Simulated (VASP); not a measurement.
# MnS: structure and properties in VASP

What structure does MnS take at this level, and what are its properties? The steps: magnetic order: ferromagnetic, magnetic order: antiferromagnetic within the cell, magnetic order: antiferromagnetic, q = (0, 0, 1/2), magnetic order: antiferromagnetic, q = (1/2, 1/2, 1/2), magnetic order: antiferromagnetic, q = (1/2, 1/2, 0), the orders side by side, relaxing cell and atoms (r2SCAN), single point with fields (r2SCAN), bands along the symmetry lines (r2SCAN), density of states (r2SCAN), field gradients at the nuclei (r2SCAN), volume scan with r2SCAN, fit for r2SCAN and ionic relaxation at fixed cell (r2SCAN), changed input. The start is a computed cell from the Materials Project.

Calculated with VASP 6.6.1; r2SCAN, spin-polarised from a ferromagnetic start; plane waves and PAW (Mn_pv, S), in the first sound run; inputs show where later runs differ.

Report form: the programs' logs are mostly left out.

**1. Set-up**

The structure is trigonal, space group R-3m (No. 166). Conventional cell: a = 3.660 Å, b = 3.660 Å, c = 8.913 Å, α = 90.00°, β = 90.00°, γ = 120.00°. Nearest to Mn lie 6 S at 2.58 Å. S has 6 Mn at 2.58 Å nearest. Farther neighbours and most contacts between anions are not listed.

**2. Magnetic order: ferromagnetic**

The properties of a magnet depend on its order, so a few collinear patterns are compared first on the cell as listed, beginning with all moments parallel. r2SCAN adds the kinetic-energy density, costs more than a GGA and is run with LASPH.

The input, INCAR:

```
SYSTEM = MnS
PREC = Accurate
ENCUT = 400
EDIFF = 1E-06
NELM = 100
ISMEAR = 0
SIGMA = 0.05
LREAL = .FALSE.
ALGO = Normal
METAGGA = R2SCAN
LASPH = .TRUE.
NBANDS = 32
ISPIN = 2
MAGMOM = 4 4 0 0
LMAXMIX = 4
LORBIT = 11
LWAVE = .FALSE.
LCHARG = .FALSE.
KPAR = 8
ISIF = 2
```

The input, POSCAR:

```
MnS
1.0
   -3.6599920274      0.0000000000      0.0000000000
    1.8299960137     -3.1696460735      0.0000000000
    1.8299960137      1.0565486912      5.9418405555
Mn S
2 2
Direct
    0.0000000000      0.0000000000      0.0000000000
    0.0000000000      0.5000000000      0.5000000000
    0.4999991000      0.7499995500      0.2499986500
    0.5000009000      0.2500004500      0.7500013500
```

The input, KPOINTS:

```
Automatic mesh
0
Gamma
8 8 8
0 0 0
```

PAW data sets: Mn_pv and S (PBE family, release 64).

Started as:

```bash
> mpirun -np 8 vasp_std
```

Elapsed: 95 s, on 8 MPI ranks of AMD EPYC 7R43, shared host; peak memory 2.1 GiB; 13 min of CPU time.

The PAW data sets were made with PBE, which is usual practice but a small mismatch for other functionals.

This step gave:

| Item | Value |
| --- | --- |
| SCF cycles | 16 |
| electrons | 38 |
| bands | 32 |
| irreducible k-points | 65 |
| symmetry operations | 12 |
| free energy (TOTEN) | -49.74 eV |
| energy at zero smearing | -49.74 eV |
| Fermi energy | 6.970 eV |
| pressure | 1.962 GPa |
| moment of the cell, from the last line of the log | 9.917 μB |
| metallic | yes |

Spin moment in the PAW sphere by atom:

```tsv
atom	spin moment in the PAW sphere (μB)
Mn1	4.47
Mn2	4.47
S3	0.14
S4	0.14
```

The run ends ferromagnetic with a largest moment of 4.47 μB, and the mesh shows no gap.

**3. Magnetic order: antiferromagnetic within the cell**

This step: r2SCAN, spin-polarised from an antiferromagnetic start; plane waves and PAW (Mn_pv, S) (VASP 6.6.1).

Next, a pattern with opposite moments.

INCAR, as its differences from that of step 2:

```diff
@@ -11,5 +11,5 @@
 LASPH = .TRUE.
-NBANDS = 32
+NBANDS = 27
 ISPIN = 2
-MAGMOM = 4 4 0 0
+MAGMOM = 4 -4 0 0
 LMAXMIX = 4
```

POSCAR is that of step 2.

KPOINTS is that of step 2.

Started as:

```bash
> mpirun -np 8 vasp_std
```

Run time: 91 s. Hardware: 8 MPI ranks; peak memory 1.9 GiB; 12 min of CPU time.

The gap is read on the k-mesh alone, so it is an upper bound where the band edges lie off the mesh.

This step gave:

* SCF cycles: 18
* bands: 27
* free energy (TOTEN): -49.99 eV
* Fermi energy: 6.514 eV
* pressure: -0.5456 GPa
* metallic: no
* valence top at k: 0, 0, 0.5
* conduction bottom at k: 0.5, 0, 0
* least direct gap at k: 0.5, 0, 0
* gap on the k-mesh: 1.697 eV
* least direct gap on the k-mesh: 2.141 eV

Spin moment in the PAW sphere by atom:

```tsv
atom	spin moment in the PAW sphere (μB)
Mn1	4.34
Mn2	-4.34
S3	0.00
S4	0.00
```

The energy lies -63.1 meV an atom from the first pattern. The run ends antiferromagnetic with a largest moment of 4.34 μB, and the mesh shows a gap of 1.70 eV.

**4. Magnetic order: antiferromagnetic, q = (0, 0, 1/2)**

System of this step: MnS. The structure is trigonal, space group R-3m (No. 166). The conventional cell has a = 3.660 Å, b = 3.660 Å, c = 8.913 Å, α = 90.00°, β = 90.00°, γ = 120.00°. Nearest to Mn lie 6 S at 2.58 Å. S has 6 Mn at 2.58 Å nearest. Farther neighbours and most contacts between anions are not listed.

Next, a pattern with opposite moments, which needs a doubled cell; q is given in the reciprocal vectors of the primitive cell.

INCAR, as its differences from that of step 3:

```diff
@@ -11,5 +11,5 @@
 LASPH = .TRUE.
-NBANDS = 27
+NBANDS = 51
 ISPIN = 2
-MAGMOM = 4 -4 0 0
+MAGMOM = 4 -4 4 -4 0 0 0 0
 LMAXMIX = 4
```

The input, POSCAR:

```
MnS
1.0
   -3.6599920274      0.0000000000      0.0000000000
    1.8299960137     -3.1696460735      0.0000000000
    3.6599920274      2.1130973824     11.8836811110
Mn S
4 4
Direct
    0.0000000000      0.0000000000      0.0000000000
    0.0000000000      0.0000000000      0.5000000000
    0.0000000000      0.5000000000      0.2500000000
    0.0000000000      0.5000000000      0.7500000000
    0.4999991000      0.7499995500      0.1249993250
    0.4999991000      0.7499995500      0.6249993250
    0.5000009000      0.2500004500      0.3750006750
    0.5000009000      0.2500004500      0.8750006750
```

KPOINTS is that of step 3.

Started as:

```bash
> mpirun -np 8 vasp_std
```

Run time: 6.1 min. Hardware: 8 MPI ranks; peak memory 4.5 GiB; 48 min of CPU time.

This step gave:

| Quantity | Value |
| --- | --- |
| SCF cycles | 19 |
| electrons | 76 |
| bands | 51 |
| free energy (TOTEN) | -99.8020 eV |
| Fermi energy | 6.876 eV |
| pressure | 0.5806 GPa |
| valence top at k | 0, 0, 0 |
| gap on the k-mesh | 0.8095 eV |
| least direct gap on the k-mesh | 1.126 eV |

Spin moment in the PAW sphere by atom:

```tsv
atom	spin moment in the PAW sphere (μB)
Mn1	4.40
Mn2	-4.40
Mn3	4.40
Mn4	-4.40
S5	0.12
S6	-0.12
S7	0.00
S8	0.00
```

Force by atom:

```tsv
atom	x (eV/Å)	y (eV/Å)	z (eV/Å)	size
Mn1	0.000	0.000	-0.158	0.158
Mn2	0.000	0.000	-0.158	0.158
Mn3	0.000	0.000	0.158	0.158
Mn4	0.000	0.000	0.158	0.158
S5	0.000	0.000	0.000	0.000
S6	0.000	0.000	0.000	0.000
S7	0.000	0.000	0.000	0.000
S8	0.000	0.000	0.000	0.000
```

The energy lies -40.3 meV an atom from the first pattern. The run ends antiferromagnetic with a largest moment of 4.40 μB, and the mesh shows a gap of 0.81 eV.

**5. Magnetic order: antiferromagnetic, q = (1/2, 1/2, 1/2)**

INCAR is that of step 4.

The input, POSCAR:

```
MnS
1.0
   -7.3199840548      0.0000000000      0.0000000000
   -1.8299960137     -3.1696460735      0.0000000000
   -1.8299960137      1.0565486912      5.9418405555
Mn S
4 4
Direct
    0.0000000000      0.0000000000      0.0000000000
    0.5000000000      0.0000000000      0.0000000000
    0.5000000000      0.5000000000      0.5000000000
    0.0000000000      0.5000000000      0.5000000000
    0.7500004500      0.7499995500      0.2499986500
    0.2500004500      0.7499995500      0.2499986500
    0.7499995500      0.2500004500      0.7500013500
    0.2499995500      0.2500004500      0.7500013500
```

The input, KPOINTS:

```
Automatic mesh
0
Gamma
7 7 4
0 0 0
```

Started as:

```bash
> mpirun -np 8 vasp_std
```

Wall time 5.3 min (8 MPI ranks); peak memory 4 GiB; 42 min of CPU time.

Numbers from this step:

```yaml
scf_cycles: 20
irreducible_k_points: 60
symmetry_operations: 4
free_energy_toten: -99.6133 eV
fermi_energy: 7.127 eV
pressure: 1.301 GPa
conduction_bottom_at_k: 0, 0, 0
least_direct_gap_at_k: 0, 0, 0
gap_on_the_k_mesh: 0.2069 eV
least_direct_gap_on_the_k_mesh: 0.2069 eV
```

Spin moment in the PAW sphere by atom:

```tsv
atom	spin moment in the PAW sphere (μB)
Mn1	4.45
Mn2	-4.45
Mn3	4.45
Mn4	-4.45
S5	0.05
S6	-0.05
S7	-0.05
S8	0.05
```

The energy lies -16.7 meV an atom from the first pattern. The run ends antiferromagnetic with a largest moment of 4.45 μB, and the mesh shows a gap of 0.21 eV.

**6. Magnetic order: antiferromagnetic, q = (1/2, 1/2, 0)**

INCAR is that of step 5.

The input, POSCAR:

```
MnS
1.0
   -7.3199840548      0.0000000000      0.0000000000
   -1.8299960137     -3.1696460735      0.0000000000
    1.8299960137      1.0565486912      5.9418405555
Mn S
4 4
Direct
    0.0000000000      0.0000000000      0.0000000000
    0.5000000000      0.0000000000      0.0000000000
    0.7500000000      0.5000000000      0.5000000000
    0.2500000000      0.5000000000      0.5000000000
    0.8749997750      0.7499995500      0.2499986500
    0.3749997750      0.7499995500      0.2499986500
    0.1250002250      0.2500004500      0.7500013500
    0.6250002250      0.2500004500      0.7500013500
```

The input, KPOINTS:

```
Automatic mesh
0
Gamma
7 7 7
0 0 0
```

Started as:

```bash
> mpirun -np 8 vasp_std
```

Wall time 7.9 min (8 MPI ranks); peak memory 5.4 GiB; 63 min of CPU time.

Numbers from this step:

```yaml
scf_cycles: 18
irreducible_k_points: 100
free_energy_toten: -99.8349 eV
fermi_energy: 6.714 eV
pressure: 0.1615 GPa
valence_top_at_k: 0, 0, 0.4286
conduction_bottom_at_k: 0, 0, 0.4286
least_direct_gap_at_k: 0, 0, 0.4286
gap_on_the_k_mesh: 1.127 eV
least_direct_gap_on_the_k_mesh: 1.127 eV
```

Spin moment in the PAW sphere by atom:

```tsv
atom	spin moment in the PAW sphere (μB)
Mn1	4.39
Mn2	-4.39
Mn3	4.39
Mn4	-4.39
S5	0.04
S6	-0.04
S7	0.00
S8	0.00
```

Force by atom:

```tsv
atom	x (eV/Å)	y (eV/Å)	z (eV/Å)	size
Mn1	-0.0660	0.0381	0.0205	0.0789
Mn2	-0.0660	0.0381	0.0205	0.0789
Mn3	0.0660	-0.0381	-0.0205	0.0789
Mn4	0.0660	-0.0381	-0.0205	0.0789
S5	0.0000	0.0000	0.0000	0.0000
S6	0.0000	0.0000	0.0000	0.0000
S7	0.0000	0.0000	0.0000	0.0000
S8	0.0000	0.0000	0.0000	0.0000
```

The energy lies -44.4 meV an atom from the first pattern. The run ends antiferromagnetic with a largest moment of 4.39 μB, and the mesh shows a gap of 1.13 eV.

**7. The orders side by side**

This step: collinear orders at r2SCAN; plane waves and PAW (VASP 6.6.1).

This step runs nothing: it gathers the runs above.

Patterns, by row:

```tsv
start	atoms	energy less that of the first (meV/atom)	largest site moment (μB)	end state
ferromagnetic	4	0	4.47	ferromagnetic
antiferromagnetic within the cell	4	-63.1	4.34	antiferromagnetic
antiferromagnetic, q = (0, 0, 1/2)	8	-40.3	4.4	antiferromagnetic
antiferromagnetic, q = (1/2, 1/2, 1/2)	8	-16.7	4.45	antiferromagnetic
antiferromagnetic, q = (1/2, 1/2, 0)	8	-44.4	4.39	antiferromagnetic
```

The session goes on in the lowest magnetic state found: antiferromagnetic. The next one lies 18.7 meV an atom higher.

**8. Relaxing cell and atoms (r2SCAN)**

This step: r2SCAN, spin-polarised from an antiferromagnetic start; plane waves and PAW (Mn_pv, S) (VASP 6.6.1).

System of this step: MnS. Symmetry: R-3m, No. 166, trigonal system. The conventional cell has a = 3.660 Å, b = 3.660 Å, c = 8.913 Å, α = 90.00°, β = 90.00°, γ = 120.00°. Mn has 6 S at 2.58 Å nearest. Nearest to S lie 6 Mn at 2.58 Å. Farther neighbours and most contacts between anions are not listed.

Properties are meant for the cell that this level of theory prefers, so cell and atoms are relaxed first (ISIF = 3) until forces and stress are small; EDIFFG sets the threshold.

INCAR, as its differences from that of step 6:

```diff
@@ -11,5 +11,5 @@
 LASPH = .TRUE.
-NBANDS = 51
+NBANDS = 27
 ISPIN = 2
-MAGMOM = 4 -4 4 -4 0 0 0 0
+MAGMOM = 4.34 -4.34 0 0
 LMAXMIX = 4
@@ -19,2 +19,5 @@
 KPAR = 8
-ISIF = 2
+IBRION = 2
+NSW = 60
+ISIF = 3
+EDIFFG = -0.01
```

The input, POSCAR:

```
MnS
1.0
   -3.6599920274      0.0000000000      0.0000000000
    1.8299960137     -3.1696460735      0.0000000000
    1.8299960137      1.0565486912      5.9418405555
Mn S
2 2
Direct
    0.0000000000      0.0000000000      0.0000000000
    0.0000000000      0.5000000000      0.5000000000
    0.4999991000      0.7499995500      0.2499986500
    0.5000009000      0.2500004500      0.7500013500
```

The input, KPOINTS:

```
Automatic mesh
0
Gamma
8 8 8
0 0 0
```

Started as:

```bash
> mpirun -np 8 vasp_std
```

Wall time 3.9 min (8 MPI ranks); peak memory 2.1 GiB; 31 min of CPU time.

The magnetic order is the lowest of the few collinear ones that converged above; longer or canted patterns were not tried. The run keeps the 12 symmetry operations of its start, so it cannot find a distortion of lower symmetry.

The steps of the relaxation:

```tsv
step	energy less that of the first step (eV)	largest force (eV/Å)	pressure (GPa)	volume (Å³)
1	0.0000	0.0000	-0.57	68.93
2	-0.0012	0.0000	0.21	68.33
3	-0.0012	0.0000	0.10	68.41
4	-0.0011	0.0000	0.00	68.49
```

```tsv
conventional cell, symmetrised	before	after	change
a (Å)	3.660	3.652	-0.2 %
b (Å)	3.660	3.652	-0.2 %
c (Å)	8.913	8.894	-0.2 %
volume (Å³/atom)	17.23	17.12	-0.6 %
```

The relaxed structure:

```xyz
4
Lattice="-3.6521 0.0000 0.0000 1.8261 -3.1628 0.0000 1.8261 1.0543 5.9297" Properties=species:S:1:pos:R:3 pbc="T T T"
Mn    0.0000    0.0000    0.0000
Mn    1.8261   -1.0543    2.9648
S     0.0000   -2.1086    1.4824
S     0.0000    0.0000    4.4473
```

This step gave:

- electrons: 38
- bands: 27
- irreducible k-points: 65
- symmetry operations: 12
- free energy (TOTEN): -49.99 eV
- Fermi energy: 6.615 eV
- pressure: 0.002965 GPa
- valence top at k: 0, 0, 0.5
- conduction bottom at k: 0.5, 0, 0
- least direct gap at k: 0.5, 0, 0
- SCF cycles over all ionic steps: 43
- gap on the k-mesh: 1.673 eV
- least direct gap on the k-mesh: 2.119 eV

Spin moment in the PAW sphere by atom:

```tsv
atom	spin moment in the PAW sphere (μB)
Mn1	4.34
Mn2	-4.34
S3	0.00
S4	0.00
```

It ends with forces that vanish by symmetry and a pressure of 0.00 GPa.

**9. Single point with fields (r2SCAN)**

The relaxed cell gets a fresh self-consistent run, on a basis set for its own volume, to fix the density and to check the remaining stress.

INCAR, as its differences from that of step 8:

```diff
@@ -17,7 +17,5 @@
 LWAVE = .FALSE.
-LCHARG = .FALSE.
-KPAR = 8
-IBRION = 2
-NSW = 60
-ISIF = 3
-EDIFFG = -0.01
+LCHARG = .TRUE.
+ISIF = 2
+LELF = .TRUE.
+LVHAR = .TRUE.
```

The input, POSCAR:

```
MnS
1.0
   -3.6521368004      0.0000000000      0.0000000000
    1.8260684002     -3.1628432474      0.0000000000
    1.8260684002      1.0542810825      5.9296592904
Mn S
2 2
Direct
    0.0000000000      0.0000000000      0.0000000000
    0.0000000000      0.5000000000      0.5000000000
    0.4999991000      0.7499995500      0.2499986500
    0.5000009000      0.2500004500      0.7500013500
```

KPOINTS is that of step 8.

Started as:

```bash
> mpirun -np 8 vasp_std
```

The job ended after 1.8 min (8 MPI ranks; peak memory 0.91 GiB; 14 min of CPU time).

With spin, VASP writes an ELF for each channel.

Numbers from this step:

```yaml
scf_cycles: 19
bands: 32
fermi_energy: 6.49 eV
pressure: -0.004920 GPa
```

Valence electrons inside each PAW sphere by angular momentum. Sphere charges, by row:

```tsv
atom	s (e)	p (e)	d (e)	tot (e)
Mn1	0.221	6.166	4.936	11.32
Mn2	0.221	6.166	4.936	11.32
S3	1.311	2.478	0	3.789
S4	1.311	2.478	0	3.789
```

Spin density in the bc plane at fractional x = 0.000, with atoms of Mn within 0.2 Å of it.

Values in e/Å³, 24 rows by 14 columns, each cell a mean:
```
 5.3  3.7  1.5  0.3  0.1  0.0  0.0  0.0  0.0  0.0  0.1  0.5  2.0  4.2
 2.5  1.7  0.7  0.2  0.1  0.0  0.0  0.0  0.0  0.0  0.1  0.3  0.9  1.9
 0.7  0.5  0.2  0.1  0.0  0.0  0.0  0.0  0.0  0.0  0.0  0.1  0.3  0.5
 0.1  0.1  0.1  0.0  0.0  0.0  0.0  0.0  0.0  0.0  0.0  0.0  0.1  0.1
 0.0  0.0  0.0  0.0  0.0  0.0  0.0  0.0  0.0  0.0  0.0  0.0  0.0  0.0
 0.0  0.0  0.0  0.0  0.0  0.0  0.0  0.0  0.0  0.0  0.0  0.0  0.0  0.0
 0.0  0.0  0.0  0.0  0.0  0.0  0.0  0.0  0.0  0.0  0.0  0.0  0.0  0.0
 0.0  0.0  0.0  0.0  0.0 -0.1 -0.1 -0.1 -0.1 -0.1  0.0  0.0  0.0  0.0
 0.0  0.0  0.0  0.0 -0.1 -0.2 -0.3 -0.3 -0.3 -0.1 -0.1  0.0  0.0  0.0
 0.0  0.0  0.0 -0.1 -0.2 -0.7 -1.6 -1.9 -1.3 -0.5 -0.2 -0.1  0.0  0.0
 0.0  0.0  0.0 -0.1 -0.4 -1.7 -3.9 -4.7 -3.2 -1.2 -0.3 -0.1  0.0  0.0
 0.0  0.0  0.0 -0.2 -0.6 -2.5 -5.6 -6.8 -4.7 -1.8 -0.4 -0.1  0.0  0.0
 0.0  0.0  0.0 -0.1 -0.5 -1.9 -4.4 -5.3 -3.7 -1.4 -0.4 -0.1  0.0  0.0
 0.0  0.0  0.0 -0.1 -0.3 -0.9 -2.0 -2.5 -1.7 -0.6 -0.2 -0.1  0.0  0.0
 0.0  0.0  0.0  0.0 -0.1 -0.3 -0.5 -0.7 -0.5 -0.2 -0.1  0.0  0.0  0.0
 0.0  0.0  0.0  0.0  0.0 -0.1 -0.1 -0.1 -0.1 -0.1  0.0  0.0  0.0  0.0
 0.0  0.0  0.0  0.0  0.0  0.0  0.0  0.0  0.0  0.0  0.0  0.0  0.0  0.0
 0.0  0.0  0.0  0.0  0.0  0.0  0.0  0.0  0.0  0.0  0.0  0.0  0.0  0.0
 0.0  0.0  0.0  0.0  0.0  0.0  0.0  0.0  0.0  0.0  0.0  0.0  0.0  0.0
 0.1  0.1  0.1  0.0  0.0  0.0  0.0  0.0  0.0  0.0  0.0  0.0  0.1  0.1
 0.3  0.3  0.2  0.1  0.0  0.0  0.0  0.0  0.0  0.0  0.0  0.1  0.2  0.3
 1.9  1.3  0.5  0.2  0.1  0.0  0.0  0.0  0.0  0.0  0.1  0.2  0.7  1.5
 4.7  3.3  1.3  0.3  0.1  0.0  0.0  0.0  0.0  0.0  0.1  0.5  1.7  3.7
 6.8  4.7  1.9  0.4  0.1  0.0  0.0  0.0  0.0  0.0  0.1  0.7  2.5  5.4
```
Columns run along b (3.7 Å), rows up along c (6.3 Å). Atoms in or near the plane, at fractional coordinates: Mn at (0.00, 0.00), Mn at (0.50, 0.50).

ELF of up spins in the bc plane at fractional x = 0.000, with atoms of Mn within 0.2 Å of it. It is the smooth field of the valence electrons, not physical close to the nuclei.

Ten even steps from '0' (0.00) to '9' (0.35), each cell a mean:
```
14742233322673
67632355432477
65323578742246
22223699853222
22223589753222
54322456532234
87532233322357
98532222222368
97522345422358
65323677763245
33225732574223
22236600275222
33226721475223
54324776763235
87422466532357
98532222222369
97532222222358
65322345432345
33223578743223
22223699853222
54223589752234
77632456532467
25742233322574
02752222222661
```
Columns run along b (3.7 Å), rows up along c (6.3 Å). Atoms in or near the plane, at fractional coordinates: Mn at (0.00, 0.00), Mn at (0.50, 0.50).

Valence density in the bc plane at fractional x = 0.000, with atoms of Mn within 0.2 Å of it. It is the smooth field of the valence electrons, not physical close to the nuclei.

Ten steps, logarithmic in the rise over the least value, from '_' (0 e/Å³) to '@' (17 e/Å³), each cell a mean:
```
@@%%**--..__________..==##@@
%%##++::____________..--++##
++==::..______________..--==
....______________________..
____________________________
____________________________
____________________________
____________......__________
________..::----::..________
______..::++####**==::______
______..==##%%@@%%**--..____
______..==%%@@@@@@##==..____
______..==##@@@@%%**--..____
______..::++##%%##++::______
________..--==++==::..______
____________......__________
____________________________
____________________________
____________________________
....______________________..
--::..________________..::--
##**==..______________::++**
@@%%**::..__________..==##%%
@@@@##--..__________..++%%@@
```
Columns run along b (3.7 Å), rows up along c (6.3 Å). Atoms in or near the plane, at fractional coordinates: Mn at (0.00, 0.00), Mn at (0.50, 0.50).

In this run the pressure is 0.00 GPa, small enough to go on.

[end of part 1 of 2]

[Lines on the potential files, build, host, timing and source positions are cut from VASP's logs without a mark.]

[Logs are printed without paths, hosts, clocks, repeated set-up lines and the standing remarks that a program may print on its own settings, such as how far it seeks lower states.]

[Hosts, paths, dates, database ids (printed as entryN), source tags and the programs' standing remarks are cut or masked in the printed files.]

[A measured line is paired with the nearest computed mode of its activity, which favours agreement.]

[In band tables of VASP the shares of atoms and orbitals are scaled to a sum of 1 inside the atoms' spheres.]
